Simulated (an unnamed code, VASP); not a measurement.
# ZrSeS in two plane-wave programs, part 3 of 3

One calculation is typed for both programs; each brings its own data sets. How far apart do they land? The cell is taken from a series of runs on this material, whose earlier steps may have relaxed, scaled, displaced or heated it; both programs get it as it stands.

VASP 6.6.1 and the unnamed code.

So far: Set-up; the unnamed code: zone-centre phonons, PBEsol; VASP: zone-centre phonons, PBEsol.

### 3. VASP: zone-centre phonons, PBEsol (continued)

Level of this step: PBEsol; plane waves and PAW (Zr_sv, S, Se) (VASP).

Numbers of over 12 decimals in the logs are rounded to 6 here.

From OUTCAR (step 3):

```text
ion  position               nearest neighbor table
   1  0.000  0.000  0.335-   2 2.54   2 2.54   2 2.55   3 2.68   3 2.68   3 2.69
   2  0.332  0.665  0.381-   1 2.54   1 2.54   1 2.55
   3  0.667  0.335  0.281-   1 2.68   1 2.68   1 2.69

  LATTYP: Found a base centered orthorhombic cell.
 ALAT       =     3.6853341510
 B/A-ratio  =     1.7493713157
 C/A-ratio  =     8.1403744602

 Subroutine GETGRP returns: Found  2 space group operations
 (whereof  2 operations were pure point group operations)

The static configuration has the point symmetry C_1h.

 Found     43 irreducible k-points:

   k-points           NKPTS =     43   k-points in BZ     NKDIM =     43   number of bands    NBANDS=     18

   dimension x,y,z NGX =    28 NGY =   28 NGZ =  224
   dimension x,y,z NGXF=    56 NGYF=   56 NGZF=  448

   ENCUT  =  500.0 eV  36.75 Ry    6.06 a.u.   6.72  6.77 54.70*2*pi/ulx,y,z

   NELECT =      24.0000    total number of electrons

 k-points in reciprocal lattice and weights: Automatic mesh
   0.00000000  0.00000000  0.00000000       0.007
   0.08333333  0.00000000  0.00000000       0.028
   0.16666667  0.00000000  0.00000000       0.028
   0.25000000  0.00000000  0.00000000       0.028
   0.33333333  0.00000000  0.00000000       0.028
   0.41666667  0.00000000  0.00000000       0.028
   0.50000000  0.00000000  0.00000000       0.014
   0.00000000  0.08333333  0.00000000       0.014
   0.08333333  0.08333333  0.00000000       0.028
[...]
0.16666667  0.41666667  0.00000000       0.014
   0.00000000  0.50000000  0.00000000       0.007

 average (electrostatic) potential at core
       1 -87.6151       2 -94.6462       3 -60.8824

  Total       -0.0665929     -0.4886296      0.0475600      0.0000000     -0.0011712      0.0000000
  in kB       -0.2993723     -2.1966625      0.2138088      0.0000000     -0.0052653      0.0000000
  external PRESSURE =      -0.7607420 kB  Pullay stress =       0.0000000 kB

  energy-cutoff  :      500.00
  volume of cell :      356.39
      direct lattice vectors                 reciprocal lattice vectors
     3.685334151  0.000000000  0.000000000     0.271345815  0.155110475  0.000000000
    -1.842667076  3.223508926  0.000000000     0.000000000  0.310220950  0.000000000
     0.000000000  0.000000000 30.000000000     0.000000000  0.000000000  0.033333333

 POSITION                                       TOTAL-FORCE (eV/Angst)
 -----------------------------------------------------------------------------------
      0.00000      0.00125     10.04841        -0.000000      0.000154      0.007224
     -0.00000      2.14344     11.42878        -0.000000     -0.000574      0.018146
      1.84267      1.07882      8.42281         0.000000      0.000420     -0.025370
 -----------------------------------------------------------------------------------
    total drift:                                0.000000     -0.000074     -0.000075

 Eigenvectors and eigenvalues of the dynamical matrix
 ----------------------------------------------------

   1 f  =    9.467554 THz    59.486399 2PiTHz  315.803622 cm-1    39.154641 meV
             X         Y         Z           dx          dy          dz
      0.000000  0.001245 10.048407    -0.000000    0.011333   -0.574501
     -0.000000  2.143440 11.428782    -0.000000   -0.016561    0.812151
      1.842667  1.078824  8.422812     0.000000   -0.001511    0.099772

   2 f  =    6.782312 THz    42.614525 2PiTHz  226.233585 cm-1    28.049377 meV
             X         Y         Z           dx          dy          dz
      0.000000  0.001245 10.048407     0.000000    0.003304    0.467449
     -0.000000  2.143440 11.428782    -0.000000   -0.052291    0.424576
      1.842667  1.078824  8.422812     0.000000    0.029946   -0.773036

   3 f  =    6.682996 THz    41.990502 2PiTHz  222.920747 cm-1    27.638638 meV
             X         Y         Z           dx          dy          dz
      0.000000  0.001245 10.048407    -0.256291    0.000000    0.000000
     -0.000000  2.143440 11.428782     0.915586   -0.000000    0.000000
      1.842667  1.078824  8.422812    -0.309867    0.000000   -0.000000

   4 f  =    6.673044 THz    41.927975 2PiTHz  222.588805 cm-1    27.597482 meV
             X         Y         Z           dx          dy          dz
      0.000000  0.001245 10.048407     0.000000    0.255936   -0.016925
     -0.000000  2.143440 11.428782    -0.000000   -0.914604   -0.038935
      1.842667  1.078824  8.422812     0.000000    0.307122    0.043239

   5 f  =    3.553630 THz    22.328115 2PiTHz  118.536331 cm-1    14.696625 meV
             X         Y         Z           dx          dy          dz
      0.000000  0.001245 10.048407     0.700304    0.000000   -0.000000
     -0.000000  2.143440 11.428782    -0.045079   -0.000000   -0.000000
      1.842667  1.078824  8.422812    -0.712420   -0.000000   -0.000000

   6 f  =    3.500669 THz    21.995353 2PiTHz  116.769757 cm-1    14.477598 meV
             X         Y         Z           dx          dy          dz
      0.000000  0.001245 10.048407     0.000000   -0.693200   -0.013435
     -0.000000  2.143440 11.428782    -0.000000    0.048287    0.000782
      1.842667  1.078824  8.422812    -0.000000    0.718865    0.013924

   7 f/i=    0.001409 THz     0.008853 2PiTHz    0.047001 cm-1     0.005827 meV
             X         Y         Z           dx          dy          dz
      0.000000  0.001245 10.048407     0.000000    0.024281    0.671108
     -0.000000  2.143440 11.428782     0.000000    0.014492    0.398020
      1.842667  1.078824  8.422812     0.000000    0.022456    0.624413

   8 f/i=    0.010333 THz     0.064924 2PiTHz    0.344671 cm-1     0.042734 meV
             X         Y         Z           dx          dy          dz
      0.000000  0.001245 10.048407     0.000000   -0.673232    0.024227
     -0.000000  2.143440 11.428782     0.000000   -0.397428    0.014504
      1.842667  1.078824  8.422812     0.000000   -0.622500    0.022507

   9 f/i=    0.026878 THz     0.168880 2PiTHz    0.896556 cm-1     0.111159 meV
             X         Y         Z           dx          dy          dz
      0.000000  0.001245 10.048407     0.666250    0.000000   -0.000000
     -0.000000  2.143440 11.428782     0.399589    0.000000   -0.000000
      1.842667  1.078824  8.422812     0.629635    0.000000   -0.000000

 ELASTIC MODULI CONTR FROM IONIC RELAXATION (kBar)
 Direction    XX          YY          ZZ          XY          YZ          ZX
 --------------------------------------------------------------------------------
 XX         -92.3199    -57.6079   -126.3913     -0.0000     49.9023      0.0000
 YY         -57.6079    -90.2077   -125.7518      0.0000    -45.6611     -0.0000
 ZZ        -126.3913   -125.7518   -217.7722      0.0000      1.8047     -0.0000
 XY          -0.0000      0.0000      0.0000    -21.9305      0.0000     51.2341
 YZ          49.9023    -45.6611      1.8047      0.0000   -144.4733     -0.0000
 ZX           0.0000     -0.0000     -0.0000     51.2341     -0.0000   -124.3133
 --------------------------------------------------------------------------------
```

The gap is read on the k-mesh alone, so it is an upper bound where the band edges lie off the mesh. Energies printed during the response cycles are not total energies of the cell. The PAW data sets were made with PBE, which is usual practice but a small mismatch for other functionals.

### 4. Side by side

Known differences besides the potentials themselves: fixed occupations in the unnamed code, narrow Gaussian smearing in VASP; the unnamed code cuts the interaction across the vacuum, VASP repeats the sheet without a dipole correction; the data sets hold 34 valence electrons in the unnamed code (on its PAW soft_1 files) and 24 in VASP; the cutoff is 420 eV in the unnamed code and 500 eV in VASP; the unnamed code makes its cores anew for this functional, VASP keeps those of its PBE data sets. Total energies have different zeros and are not compared.

Compared:

```csv
quantity,unnamed code,VASP,difference
optical mode 1 (cm⁻¹),116.3,116.8,-0.39 %
optical mode 2 (cm⁻¹),116.8,118.5,-1.45 %
optical mode 3 (cm⁻¹),222.1,222.6,-0.21 %
optical mode 4 (cm⁻¹),222.4,222.9,-0.22 %
optical mode 5 (cm⁻¹),225.8,226.2,-0.18 %
optical mode 6 (cm⁻¹),315.9,315.8,+0.04 %
```

Modes are paired by rising frequency, not by their patterns, so a pair may set unlike modes beside each other; they are those without the splitting of longitudinal modes. Where the cell holds vacuum, a pressure given here is an average over it and none of the material.

### 5. Results

| Quantity | Value |
| --- | --- |
| r.m.s. difference of the optical zone-centre modes, each program's sorted by frequency (zone-centre phonons, PBEsol) | 0.80 cm⁻¹ |
| difference in optical mode 2 (zone-centre phonons, PBEsol) | -1.4 % |

What this shows: The r.m.s. difference of the optical zone-centre modes, each program's sorted by frequency is 0.80 cm⁻¹ (zone-centre phonons, PBEsol). The data sets hold unlike numbers of valence electrons (34 in the unnamed code and 24 in VASP), so part of the differences may come from the potentials. Among the rows given in per cent, the largest difference of the zone-centre phonons, PBEsol pair is in optical mode 2, -1.4 %. VASP runs on this material, other cells and data sets included, that failed, so that no pair exists: zone-centre phonons, PBEsol (timeout). Such differences can come from data sets, numerical settings and the points named under the comparisons, not from the functional's error against experiment.

Measured cost of the runs behind these results (DFPT phonons, PBEsol, ZrSeS, 3 atoms, k-mesh 12×12×1), on shared hosts:

| program | cutoff | hardware | wall time |
| --- | --- | --- | --- |
| VASP | 500 eV | 2 MPI ranks of AMD EPYC 7R43 (Zen 3) | not given |
| unnamed code | 420 eV | 4 threads of Arm Neoverse V1 | 2.1 min |

[Lines on the potential files, build, host, timing and source positions are cut from VASP's logs without a mark.]

[Logs are printed without paths, hosts, clocks, repeated set-up lines and the standing remarks that a program may print on its own settings, such as how far it seeks lower states.]

[Hosts, paths, dates, database ids (printed as entryN), source tags and the programs' standing remarks are cut or masked in the printed files.]

[VASP runs that did not converge can be left out without a line of their own.]
